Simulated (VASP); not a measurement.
Level of theory: AM05 GGA, VASP's PBE PAW potentials (set 64) (plane waves; VASP).

The input files of a VASP run:

File POSCAR:
```
Ca atom
1
   12.0000000000     0.0000000000     0.0000000000
    0.0000000000    12.5000000000     0.0000000000
    0.0000000000     0.0000000000    13.0000000000
Ca
1
Direct
  0.0000000000   0.0000000000   0.0000000000
```

**INCAR**
```
# general
SYSTEM =Ca atom
PREC   =Normal
ENCUT  =520   # plane-wave cut-off (eV)
LREAL  =F   # projection in real space or not
LASPH  =T   # aspherical one-centre terms
ISYM   =0

# electronic loop
EDIFF  =1E-6   # SCF stop (eV)
NELM   =200
ALGO   =All

# smearing
ISMEAR =0
SIGMA  =0.01   # width (eV)

# functional
GGA    =AM   # AM05

# spin
ISPIN  =2   # spin-polarised
MAGMOM =0
NUPDOWN=0

# output
LWAVE  =F
LCHARG =F
LORBIT =10
```

**KPOINTS**
```
Automatic mesh
0
gamma
1 1 1
```

POTCAR, in this order: Ca_sv (PBE.64 set). Program: vasp_gam. Read from the step before: WAVECAR.

What VASP printed:

File OSZICAR:
```
       N       E                     dE             d eps       ncg     rms           ort
SDA:   1    -0.335938860778E-01   -0.33594E-01    0.00000E+00     9   0.883E-02   0.000E+00
CGA:   2    -0.346556402703E-01   -0.10618E-02   -0.10655E-02     9   0.184E-02   0.552E-04
CGA:   3    -0.350446232662E-01   -0.38898E-03   -0.38865E-03     9   0.923E-03   0.182E-04
CGA:   4    -0.351921251957E-01   -0.14750E-03   -0.14779E-03     9   0.328E-03   0.800E-05
CGA:   5    -0.352607079226E-01   -0.68583E-04   -0.68489E-04     9   0.116E-03   0.573E-05
CGA:   6    -0.352844538626E-01   -0.23746E-04   -0.23717E-04     9   0.475E-04   0.323E-05
CGA:   7    -0.352952558756E-01   -0.10802E-04   -0.10730E-04     9   0.171E-04   0.266E-05
CGA:   8    -0.352996690050E-01   -0.44131E-05   -0.43292E-05     9   0.619E-05   0.192E-05
CGA:   9    -0.353013864551E-01   -0.17175E-05   -0.16717E-05     9   0.198E-05   0.107E-05
SDA:  10    -0.353019473921E-01   -0.56094E-06   -0.54501E-06     9   0.624E-06   0.517E-06
   1 F= -.35301947E-01 E0= -.35301947E-01  d E =-.451687E-44  mag=     0.0000
```

### OUTCAR
```
------------------------ aborting loop because EDIFF is reached ----------------------------------------
  FORCE on cell =-STRESS in cart. coord.  units (eV):
  Direction    XX          YY          ZZ          XY          YZ          ZX
  --------------------------------------------------------------------------------------
  Total       -0.0255838     -0.0164946     -0.0128300      0.0000041      0.0000006      0.0000025
  in kB       -0.0210204     -0.0135525     -0.0105415      0.0000034      0.0000005      0.0000020
  external PRESSURE =      -0.0150381 kB  Pullay stress =       0.0000000 kB
  volume of cell :     1950.00
      direct lattice vectors                 reciprocal lattice vectors
    12.000000000  0.000000000  0.000000000     0.083333333  0.000000000  0.000000000
     0.000000000 12.500000000  0.000000000     0.000000000  0.080000000  0.000000000
     0.000000000  0.000000000 13.000000000     0.000000000  0.000000000  0.076923077
 POSITION                                       TOTAL-FORCE (eV/Angst)
 -----------------------------------------------------------------------------------
      0.00000      0.00000      0.00000        -0.000002     -0.000000     -0.000001
 -----------------------------------------------------------------------------------
    total drift:                               -0.000002     -0.000000     -0.000001
  FREE ENERGIE OF THE ION-ELECTRON SYSTEM (eV)
  ---------------------------------------------------
  free  energy   TOTEN  =        -0.0353019474 eV

  energy  without entropy=       -0.0353019474  energy(sigma->0) =       -0.03530195

 total charge

# of ion       s       p       d       tot
------------------------------------------
    1        2.187   5.791   0.000   7.977

 magnetization (x)

# of ion       s       p       d       tot
------------------------------------------
    1        0.000  -0.000   0.000   0.000
```
(Selected blocks of OUTCAR.)

**OUTCAR**
```
 val. band max:       -3.5668294484   @ k =   0.0000   0.0000   0.0000

 cond. band min:      -1.8034443074   @ k =   0.0000   0.0000   0.0000


 Fermi energy:        -3.4678771405

 spin component 1

 k-point     1 :       0.0000    0.0000    0.0000
  band No.  band energies     occupation
      1     -46.7535      1.00000
      2     -27.7949      1.00000
      3     -27.7949      1.00000
      4     -27.7948      1.00000
      5      -3.5668      1.00000
      6      -1.8034      0.00000
      7      -1.8030      0.00000
      8      -1.8015      0.00000
      9      -1.8013      0.00000

 Fermi energy:        -3.4678771405

 spin component 2

 k-point     1 :       0.0000    0.0000    0.0000
  band No.  band energies     occupation
      1     -46.7535      1.00000
      2     -27.7949      1.00000
      3     -27.7949      1.00000
      4     -27.7948      1.00000
      5      -3.5668      1.00000
      6      -1.8033      0.00000
      7      -1.8030      0.00000
      8      -1.8016      0.00000
      9      -1.8013      0.00000
```

The atom is in its closed-shell 4s² singlet, the ground state of Ca.

The cell is a free atom in a box.
